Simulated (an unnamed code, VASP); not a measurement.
# SnSe2 in two plane-wave programs

Wanted: the spread between two codes on one cell, functional and k mesh. Of the first pair: The structure shown is the start of the unnamed-code relaxation below; VASP solves that cell, so the two are compared at the walk's first step.

Main program and level: unnamed code; plane waves, with VASP 6.6.1 beside it; PBE with D3(BJ).

**1. Starting point**

Symmetry: P-3m1, No. 164, trigonal system. Conventional cell: a = 3.670 Å, b = 3.670 Å, c = 6.140 Å, α = 90.00°, β = 90.00°, γ = 120.00°. Nearest to Se lie 3 Sn at 2.65 Å. Sn has 6 Se at 2.65 Å nearest. Farther neighbours and most contacts between anions are not listed.

**2. The unnamed code: relaxation, PBE with D3(BJ)**

The unnamed code runs on its default PAW (the set named soft_2) files.

The two programs are compared at the cell with which this relaxation starts, whose forces are those of its first step.

Input file input.yaml:

```yaml
crystal:
  lattice:
    - [3.67, 0.0, 0.0]
    - [-1.835, 3.1783132319, 0.0]
    - [0.0, 0.0, 6.14]
  atoms:
    - { symbol: Se, position: [0.3333333333, 0.6666666667, 0.0] }
    - { symbol: Sn, position: [0.0, 0.0, 0.2589576547] }
    - { symbol: Se, position: [0.6666666667, 0.3333333333, 0.5179153094] }
kpoints:
  mp_grid: { grid: [8, 8, 4] }
scf:
  occupations: { method: fixed }
  max_iter: 120
hamiltonian:
  xc: pbe
  dispersion: d3bj
output: {}
relax:
  f_tol: 0.01
  max_steps: 40
  cell: { fix: [a, b, angles] }
```

On the command line:

```
> dft run input.yaml --threads 4 --pin off --max-ram 10240MiB --backend cpu --events-out ev --progress --plain --runs-dir out
```

Numbers of over 12 decimals in the logs are rounded to 6 here.

The program printed:

```text
Engine: dft, x86_64-unknown-linux-gnu
Pseudopotentials: kind: paw
Pseudopotential: Se, paw, valence charge 16, recommended cutoff 420 eV (normal), Se.paw
Pseudopotential: Sn, paw, valence charge 14, recommended cutoff 420 eV (normal), Sn.paw
Functional definition: PBE
  parameter kappa = 0.804
  parameter beta = 0.066725
  exchange = pbe_x(kappa = kappa, mu = beta*pi^2/3)
  correlation = pbe_c(beta = beta)
Crystal: 3 atoms, lattice volume = 71.619 Å³
Basis set: ecut = 420 eV, 1377 PW (Γ), exchange–correlation on 50×50×90 points (8 copies of the dense FFT grid, shifted against one another)
Bands: 28, of which v1, the nominal top of the filled ones, is band 23 counted from 1 (22 counted from 0)
Symmetry: 12 space group operations
Space group: P-3m1 (ITA 164), of the structure as read, at distance tolerance 4.2e-5 Å
k-points: 35 of 256
Non-local potential: Se, projectors of the file, l = 0: 2, l = 1: 2, l = 2: 3, l = 3: 1
Non-local potential: Sn, projectors of the file, l = 0: 2, l = 1: 2, l = 2: 2, l = 3: 2
PAW form: soft (Blöchl's): semilocal exchange-correlation on the pseudo side does not see the compensation charge
PAW one-centre angular grid: Se, 590 points (default); XC on 64 Gauss nodes
PAW one-centre angular grid: Sn, 590 points (default); XC on 64 Gauss nodes
Initial density: superposition of atomic densities (neutral atoms: chi_scale 0, normalization atom), corrected by the library's trained network
Initial wavefunctions: pseudopotential atomic-orbital guess
Functional: x = pbe(κ = 0.804, μ = 0.219515), c = pbe(β = 0.066725)
SCF iter   1: F=—  HF=-16964.261626 eV  |F-HF|=—  |Δ(HF+E_count)|=         —  Δρ=1.49e-3  dr2=1.41e-3  ethr=1.77e-3  ⟨swp⟩=5.0  Hψ=3574  notcnv=0  defer=103
preconditioner: auto → Resta (q_TF=auto, 2.534 Å⁻¹)  ε∞=2.9  [insulator: Δε(μ)=0.609 eV  Ē_g=16.411 eV  n_scr=22 (ndim 8)  ℏωp=22.4 eV  f_vac=0.043  ε∞_Penn≈2.9]
SCF iter   2: F=—  HF=-16964.260430 eV  |F-HF|=—  |Δ(HF+E_count)|=   1.20e-3  Δρ=7.59e-4  dr2=3.31e-4  ethr=3.07e-6  ⟨swp⟩=2.8  Hψ=2055  notcnv=0  defer=105
SCF iter   3: F=—  HF=-16964.260560 eV  |F-HF|=—  |Δ(HF+E_count)|=   1.30e-4  Δρ=3.02e-4  dr2=4.54e-5  ethr=7.20e-7  ⟨swp⟩=2.9  Hψ=1813  notcnv=0  defer=70
automatic band count: iteration 3 solves 27 bands in place of 28: the levels show a gap, and the empty bands left out lie too high to hold charge; the band table lists the bands solved (type scf.n_extra_bands for more)
SCF iter   4: F=—  HF=-16964.260573 eV  |F-HF|=—  |Δ(HF+E_count)|=   1.33e-5  Δρ=8.77e-5  dr2=5.00e-6  ethr=9.88e-8  ⟨swp⟩=2.9  Hψ=1639  notcnv=0  defer=6
SCF iter   5: F=—  HF=-16964.260577 eV  |F-HF|=—  |Δ(HF+E_count)|=   3.62e-6  Δρ=2.12e-5  dr2=4.65e-7  ethr=1.09e-8  ⟨swp⟩=2.0  Hψ=1400  notcnv=0  defer=11
SCF iter   6: F=-16964.260577 eV  HF=-16964.260577 eV  |F-HF|=1.12e-7  |Δ(HF+E_count)|=   3.82e-7  Δρ=9.17e-6  dr2=6.41e-8  ethr=2.17e-10  ⟨swp⟩=4.9  Hψ=3589  notcnv=0
SCF 1 converged in 6 iterations: F = -16964.260577 eV  dr2 = 6.41e-8
  greatest PAW one-centre occupation: 1.000 electrons in one spin orbital (limit 2), on the Se atom at site 2 (counted from 0), in its partial waves of l = 2
relax step   1: F+E_penalty+E_count = -16964.26057726 eV  Δ(F+E_penalty+E_count) = +0.000e0 eV  max|allowed force component| = 6.476e-1 eV/Å  Δτ_max = 0.0000 Å  P = +7.106 GPa  Ω = 71.619 Å³  fix = [a, b, alpha, beta, gamma]  reactions: a +8.266, b +8.266 GPa  (6 SCF iters, dr2 threshold 1.00e-7 eV, accepted)
[...]
relax step   2: F+E_penalty+E_count = -16964.15835113 eV  Δ(F+E_penalty+E_count) = +1.022e-1 eV  max|allowed force component| = 1.105e0 eV/Å  Δτ_max = 0.1622 Å  P = +0.397 GPa  Ω = 72.168 Å³  energy of the carried Pulay correction = -1.542e-4 eV  fix = [a, b, alpha, beta, gamma]  (7 SCF iters, dr2 threshold 3.00e-7 eV, rejected (line search))
[...]
relax step   3: F+E_penalty+E_count = -16964.29742911 eV  Δ(F+E_penalty+E_count) = -3.685e-2 eV  max|allowed force component| = 8.537e-2 eV/Å  Δτ_max = 0.0465 Å  P = +4.006 GPa  Ω = 72.452 Å³  energy of the carried Pulay correction = -2.334e-4 eV  fix = [a, b, alpha, beta, gamma]  reactions: a +6.165, b +6.165 GPa  (10 SCF iters, accepted)
[...]
relax step   4: F+E_penalty+E_count = -16964.29832498 eV  Δ(F+E_penalty+E_count) = -8.959e-4 eV  max|allowed force component| = 5.263e-3 eV/Å  Δτ_max = 0.0158 Å  P = +4.153 GPa  Ω = 72.875 Å³  energy of the carried Pulay correction = -3.510e-4 eV  fix = [a, b, alpha, beta, gamma]  reactions: a +6.237, b +6.237 GPa  (5 SCF iters, dr2 threshold 3.00e-7 eV, accepted)
[...]
relax step   5: F+E_penalty+E_count = -16964.29868078 eV  Δ(F+E_penalty+E_count) = -3.558e-4 eV  max|allowed force component| = 5.518e-3 eV/Å  Δτ_max = 0.0000 Å  P = +4.150 GPa  Ω = 72.875 Å³  fix = [a, b, alpha, beta, gamma]  reactions: a +6.233, b +6.233 GPa  stress off target by 1.54e-2 GPa on what of the cell is left free  SCF on the basis re-selected at this cell (its energy is not comparable with the rows above)  (7 SCF iters)
basis re-selected at this cell: Δ(F+E_penalty+E_count) = -3.558e-4 eV, ΔP = -0.002 GPa vs the last step (what re-selecting the basis moved, of the pressure what is left beyond the Pulay correction that the steps carried, after the strain that the cell walked since its last selection, with what the two solves' SCF thresholds leave and, on support functions, any second-order correction that the steps lacked; it is no m [...]
SCF converged after 7 iterations
Free energy (F): -16964.298681 eV
Harris-Foulkes:  -16964.298681 eV  (|F-HF|=1.09e-11)
Internal energy: -16964.298681 eV  (E = F + TS)
E sigma→0 (E₀):  -16964.298681 eV
Fermi energy:    9.216865 eV
--- Per-component energies (eV) ---
  E_band       = -820.761351
  E_kinetic    = 427.153746
  E_local      = -5786.833534  (includes V_loc(G=0)·N_el)
  E_nonlocal   = -1222.370441
  E_hartree    = 2989.402014
  E_xc         = -590.896344
  E_vxc        = -292.779881  (∫ρ·V_xc dr)
  E_paw        = -7963.708641  (= ΣΔE_a)
  E_vpaw       = 75.265716  (= ΣTr[D̂ρ^β])
  E_aug_tail   = -0.001178  (compensation charges beyond the density's cutoff)
  E_ewald      = -4815.894156
  E_disp       = -1.150146  (pairwise vdW)
  E_smearing   = -0.000000  (= −TS)
  E_closure    = 0.000000  (closes the sum)
  Σ components = -16964.298681   (vs F -16964.298681, Δ=0.00e0)
--- Forces (eV/Å), atoms counted from 1 ---
  atom   1  Se    -0.00000000    -0.00000000     0.00551785
  atom   2  Sn    -0.00000000     0.00000000     0.00000000
  atom   3  Se     0.00000000     0.00000000    -0.00551785
  max |Σ_I F_I| component: 1.16e-17 eV/Å
--- Stress (GPa, compression-positive) ---
        6.233152      -0.000000       0.000000
       -0.000000       6.233152      -0.000000
       -0.000000      -0.000000      -0.015426
  P = ⅓ Tr σ = 4.1503 GPa (41.503 kbar)
--- Relaxed structure (4 steps of the walk, 3 accepted, 1 SCFs on fresh bases) ---
  F+E_penalty+E_count = -16964.29868078 eV   max|allowed force component| = 5.518e-3 eV/Å   (the final SCF, on the basis selected at the relaxed cell)
  cell:  # Å, volume = 72.8747 Å³
    - [3.670000, 0, 0]
    - [-1.835000, 3.178313, 0]
    - [0, 0, 6.247611]
  atoms:
    - { symbol: Se, position: [0.333333, 0.666667, -0.00501369] }
    - { symbol: Sn, position: [0, 0, 0.2589576547] }
    - { symbol: Se, position: [0.666667, 0.333333, 0.522929] }
```

Run time: 6 s. Hardware: 4 threads of Intel Xeon Platinum 8259CL at 2.50GHz (Skylake/Cascade Lake), shared host; peak memory 0.53 GiB.

**3. VASP: single point, PBE with D3(BJ), start cell, pair 1**

The same cell, functional and mesh now go to VASP, with its own data sets.

Lines of VASP's logs that name or quote its potential files are left out.

Input file INCAR:

```
SYSTEM = SnSe2
PREC = Accurate
ENCUT = 400
EDIFF = 1E-06
NELM = 120
ISMEAR = 0
SIGMA = 0.01
LREAL = .FALSE.
ALGO = Normal
GGA = PE
IVDW = 12
NBANDS = 19
LORBIT = 11
LWAVE = .FALSE.
LCHARG = .FALSE.
ISIF = 2
LASPH = .TRUE.
GGA_COMPAT = .FALSE.
EFERMI = MIDGAP
```

Input file POSCAR:

```
SnSe2
1.0
    3.6700000000      0.0000000000      0.0000000000
   -1.8350000000      3.1783130000      0.0000000000
    0.0000000000      0.0000000000      6.1400000000
Se Sn
2 1
Direct
    0.3333332809      0.6666665618      0.0000000000
    0.6666667191      0.3333334382      0.5179153094
    0.0000000000      0.0000000000      0.2589576547
```

Input file KPOINTS:

```
Automatic mesh
0
Gamma
8 8 4
0 0 0
```

The projector-augmented-wave data sets are Se and Sn_d (PBE family, release 64).

On the command line:

```
> mpirun -np 1 vasp_std
```

The program printed:

```text
[banner, memory and clock lines left out]
running    1 mpi-ranks, on    1 nodes
 distrk:  each k-point on    1 cores,    1 groups
 distr:  one band on    1 cores,    1 groups

 POSCAR found type information on POSCAR SeSn
 POSCAR found :  2 types and       3 ions
 LDA part: xc-table for (Slater+PW92), standard interpolation
 POSCAR, INCAR and KPOINTS ok, starting setup
 FFT: planning ... GRIDC
 FFT: planning ... GRID_SOFT
 FFT: planning ... GRID
 WAVECAR not read
 entering main loop
       N       E                     dE             d eps       ncg     rms          rms(c)
DAV:   1     0.187570653600E+03    0.18757E+03   -0.11130E+04  1347   0.138E+03
DAV:   2     0.888411811339E+01   -0.17869E+03   -0.17279E+03  1400   0.345E+02
DAV:   3    -0.112431829249E+02   -0.20127E+02   -0.19708E+02  1692   0.112E+02
DAV:   4    -0.118094964322E+02   -0.56631E+00   -0.56563E+00  1601   0.198E+01
DAV:   5    -0.118199274680E+02   -0.10431E-01   -0.10431E-01  1731   0.285E+00    0.563E+00
DAV:   6    -0.115869244057E+02    0.23300E+00   -0.45346E-01  1993   0.766E+00    0.362E+00
DAV:   7    -0.115616073368E+02    0.25317E-01   -0.17210E-01  1636   0.287E+00    0.962E-01
DAV:   8    -0.115613331158E+02    0.27422E-03   -0.12802E-02  1654   0.116E+00    0.309E-01
DAV:   9    -0.115616831624E+02   -0.35005E-03   -0.16851E-03  1423   0.278E-01    0.883E-02
DAV:  10    -0.115616802645E+02    0.28979E-05   -0.11503E-04  1720   0.814E-02    0.333E-02
DAV:  11    -0.115617055032E+02   -0.25239E-04   -0.47134E-05  1396   0.440E-02    0.818E-03
DAV:  12    -0.115617062519E+02   -0.74871E-06   -0.12177E-06  1344   0.943E-03
   1 F= -.12731954E+02 E0= -.12731954E+02  d E =0.000000E+00
```

OUTCAR, selected parts (step 3):

```text
ion  position               nearest neighbor table
   1  0.333  0.667  0.000-   3 2.65   3 2.65   3 2.65
   2  0.667  0.333  0.518-   3 2.65   3 2.65   3 2.65
   3  0.000  0.000  0.259-   1 2.65   2 2.65   1 2.65   1 2.65   2 2.65   2 2.65

  LATTYP: Found a hexagonal cell.
 ALAT       =     3.6700000000
 C/A-ratio  =     1.6730245232

 Subroutine GETGRP returns: Found 12 space group operations
 (whereof  6 operations were pure point group operations)

The static configuration has the point symmetry C_3v.
 The point group associated with its full space group is D_3d.

 Found     35 irreducible k-points:

   k-points           NKPTS =     35   k-points in BZ     NKDIM =     35   number of bands    NBANDS=     19

   dimension x,y,z NGX =    24 NGY =   24 NGZ =   40
   dimension x,y,z NGXF=    48 NGYF=   48 NGZF=   80

   ENCUT  =  400.0 eV  29.40 Ry    5.42 a.u.   5.98  5.98 10.01*2*pi/ulx,y,z

   NELECT =      26.0000    total number of electrons

 k-points in reciprocal lattice and weights: Automatic mesh
   0.00000000  0.00000000  0.00000000       0.004
   0.12500000 -0.00000000  0.00000000       0.023
   0.25000000 -0.00000000  0.00000000       0.023
   0.37500000  0.00000000  0.00000000       0.023
   0.50000000 -0.00000000  0.00000000       0.012
   0.12500000  0.12500000  0.00000000       0.023
   0.25000000  0.12500000  0.00000000       0.047
   0.37500000  0.12500000  0.00000000       0.047
   0.25000000  0.25000000  0.00000000       0.023
[...]
0.25000000  0.25000000  0.50000000       0.023
   0.37500000  0.25000000  0.50000000       0.023

 average (electrostatic) potential at core
       1 -52.6040       2 -52.6040       3-101.8736

 E-fermi :   5.4255

 k-point     1 :       0.0000    0.0000    0.0000
  band No.  band energies     occupation
    ...
      9       4.5915      2.00000
     10       4.5915      2.00000
     11       4.6808      2.00000
     12       4.8629      2.00000
     13       4.8629      2.00000
     14       6.5323      0.00000
     15       8.4296      0.00000
     16      10.0153      0.00000
     17      10.0153      0.00000
     18      12.8641      0.00000
    ...

 k-point     2 :       0.1250   -0.0000    0.0000
  band No.  band energies     occupation
    ...
      9       3.0055      2.00000
     10       3.9080      2.00000
     11       3.9765      2.00000
     12       4.8109      2.00000
     13       5.0830      2.00000
     14       7.5443      0.00000
     15       9.0443      0.00000
     16       9.7860      0.00000
     17      10.3019      0.00000
     18      12.7263      0.00000
    ...

 k-point     3 :       0.2500   -0.0000    0.0000
  band No.  band energies     occupation
    ...
      9       1.2108      2.00000
     10       2.4782      2.00000
     11       3.1978      2.00000
     12       4.5901      2.00000
     13       5.0177      2.00000
     14       7.2329      0.00000
     15       9.1507      0.00000
     16      10.6022      0.00000
     17      10.7614      0.00000
     18      11.5069      0.00000
    ...

 Edisp (eV)   -1.17025

  Total       3.72706     3.72706     2.18428     0.00000     0.00000     0.00000
  in kB      83.37703    83.37702    48.86381     0.00000     0.00000     0.00000
  external pressure =       71.87 kB  Pullay stress =        0.00 kB

  energy-cutoff  :      400.00
  volume of cell :       71.62
      direct lattice vectors                 reciprocal lattice vectors
     3.670000000  0.000000000  0.000000000     0.272479564  0.157316161  0.000000000
    -1.835000000  3.178313000  0.000000000     0.000000000  0.314632322  0.000000000
     0.000000000  0.000000000  6.140000000     0.000000000  0.000000000  0.162866450

 POSITION                                       TOTAL-FORCE (eV/Angst)
 -----------------------------------------------------------------------------------
      0.00000      2.11888      0.00000        -0.000000      0.000000     -0.668393
      1.83500      1.05944      3.18000         0.000000      0.000000      0.668393
      0.00000      0.00000      1.59000        -0.000000      0.000000      0.000000
 -----------------------------------------------------------------------------------
    total drift:                               -0.000000     -0.000000     -0.000099

  FREE ENERGIE OF THE ION-ELECTRON SYSTEM (eV)
  ---------------------------------------------------
  free  energy   TOTEN  =       -12.7319535321 eV

  energy  without entropy=      -12.7319535321  energy(sigma->0) =      -12.73195353

 total charge
# of ion       s       p       d       tot
------------------------------------------
    1        1.487   2.348   0.035   3.869
    2        1.487   2.348   0.035   3.869
    3        1.053   1.105  10.137  12.295
--------------------------------------------------
tot          4.027   5.800  10.206  20.033

[... 3 further parts left out ...]
```

The run ends at a pressure of 7.19 GPa, with forces up to 0.67 eV/Å.

**4. Differences**

Known differences besides the potentials themselves: fixed occupations in the unnamed code, narrow Gaussian smearing in VASP; the data sets hold 46 valence electrons in the unnamed code (on its default PAW (the set named soft_2) files) and 26 in VASP; the cutoff is 420 eV in the unnamed code and 400 eV in VASP. Total energies have different zeros and are not compared.

Forces (eV/Å; atoms numbered as in POSCAR):

```
atom       unnamed x, y, z          VASP x, y, z
 Se1  0.000, 0.000, -0.648  0.000, 0.000, -0.668
 Se2   0.000, 0.000, 0.648   0.000, 0.000, 0.668
 Sn3   0.000, 0.000, 0.000   0.000, 0.000, 0.000
```

The forces differ by 9.8 meV/Å r.m.s., which is 3.1 % of the r.m.s. force of 0.315 eV/Å (both taken over all components).

**5. The unnamed code: relaxation, PBE with D3(BJ)**

This run makes the geometry at which the two programs are then compared. The cell compared in this pair holds 72.87 Å³, against 71.62 Å³ for the pair before.

The structure compared here is the end of the unnamed-code relaxation.

This is the run of step 2 again, met here at its other cell.

**6. VASP: single point, PBE with D3(BJ), cell relaxed in part, pair 2**

The same cell, functional and mesh now go to VASP, with its own data sets.

Changes to INCAR since step 3:

```diff
@@ -2,3 +2,3 @@
 PREC = Accurate
-ENCUT = 400
+ENCUT = 500
 EDIFF = 1E-06
```

Input file POSCAR:

```
SnSe2
1.0
    3.6700000000      0.0000000000      0.0000000000
   -1.8350000000      3.1783132319      0.0000000000
    0.0000000000      0.0000000000      6.2476113058
Se Sn
2 1
Direct
    0.3333333333      0.6666666667      0.9949863126
    0.6666666667      0.3333333333      0.5229289968
    0.0000000000      0.0000000000      0.2589576547
```

KPOINTS is that of step 3.

On the command line:

```
> mpirun -np 1 vasp_std
```

The program printed:

```text
[... set-up lines as in an earlier step ...]
 entering main loop
       N       E                     dE             d eps       ncg     rms          rms(c)
DAV:   1     0.206176404121E+03    0.20618E+03   -0.12221E+04  1354   0.157E+03
DAV:   2     0.116199515369E+02   -0.19456E+03   -0.18823E+03  1410   0.406E+02
DAV:   3    -0.111150380458E+02   -0.22735E+02   -0.22156E+02  1638   0.119E+02
DAV:   4    -0.118564521315E+02   -0.74141E+00   -0.73995E+00  1568   0.223E+01
[...]
DAV:  10    -0.116226430579E+02    0.27556E-05   -0.13191E-04  1669   0.860E-02    0.340E-02
DAV:  11    -0.116226664603E+02   -0.23402E-04   -0.49911E-05  1408   0.499E-02    0.944E-03
DAV:  12    -0.116226668831E+02   -0.42289E-06   -0.14695E-06  1269   0.110E-02
   1 F= -.12772520E+02 E0= -.12772520E+02  d E =-.474169-109
```

OUTCAR, selected parts (step 6):

```text
 Edisp (eV)   -1.14985

  Total       2.87250     2.87250     0.04771     0.00000     0.00000     0.00000
  in kB      63.15293    63.15293     1.04898     0.00000     0.00000     0.00000
  external pressure =       42.45 kB  Pullay stress =        0.00 kB

 POSITION                                       TOTAL-FORCE (eV/Angst)
 -----------------------------------------------------------------------------------
     -0.00000      2.11888      6.21629        -0.000000     -0.000000     -0.012575
      1.83500      1.05944      3.26706         0.000000      0.000000      0.012575
      0.00000      0.00000      1.61787        -0.000000      0.000000      0.000000
 -----------------------------------------------------------------------------------
    total drift:                               -0.000000      0.000000      0.000069

  FREE ENERGIE OF THE ION-ELECTRON SYSTEM (eV)
  ---------------------------------------------------
  free  energy   TOTEN  =       -12.7725197453 eV

  energy  without entropy=      -12.7725197453  energy(sigma->0) =      -12.77251975

[... 1 part as in an earlier step ...]

[... 2 further parts left out ...]
[key lines of the parts left out:]
E-fermi :   5.1981
```

The run ends at a pressure of 4.25 GPa, with forces up to 0.013 eV/Å.

**7. Comparison**

What differs besides the data sets and the points named for the pairs above, as far as they apply: the data sets hold 46 valence electrons in the unnamed code (on its default PAW (the set named soft_2) files) and 26 in VASP; the cutoff is 420 eV in the unnamed code and 500 eV in VASP; the unnamed code's pressure holds a Pulay correction, VASP's none. Total energies have different zeros and are not compared.

Both answers:

```
              quantity  unnamed  VASP  difference
        pressure (GPa)    4.15   4.25       -0.09
gap on the k mesh (eV)   0.314  0.312      +0.002
```

The largest component of a force difference here is 18 meV/Å. A gap on the mesh is an upper bound, since the band edges may lie between its points.

**8. Outcome**

* r.m.s. force difference (single point, PBE with D3(BJ), start cell, pair 1): 3.1 % of the r.m.s. force
* difference in gap on the k mesh (single point, PBE with D3(BJ), cell relaxed in part, pair 2): 0.0019 eV
* r.m.s. force difference (single point, PBE with D3(BJ), cell relaxed in part, pair 2): 8.5 meV/Å

In words: The r.m.s. force difference is 3.1 % of the r.m.s. force (single point, PBE with D3(BJ), start cell, pair 1), at about the 3 % picked in this series as the mark of a large difference. The data sets hold unlike numbers of valence electrons (46 in the unnamed code and 26 in VASP), so part of the differences may come from the potentials. Such differences can come from data sets, numerical settings and the points named under the comparisons, not from the functional's error against experiment.

[Lines on the potential files, build, host, timing and source positions are cut from VASP's logs without a mark.]

[Logs are printed without paths, hosts, clocks, repeated set-up lines and the standing remarks that a program may print on its own settings, such as how far it seeks lower states.]

[Hosts, paths, dates, database ids (printed as entryN), source tags and the programs' standing remarks are cut or masked in the printed files.]

[VASP runs that did not converge can be left out without a line of their own.]
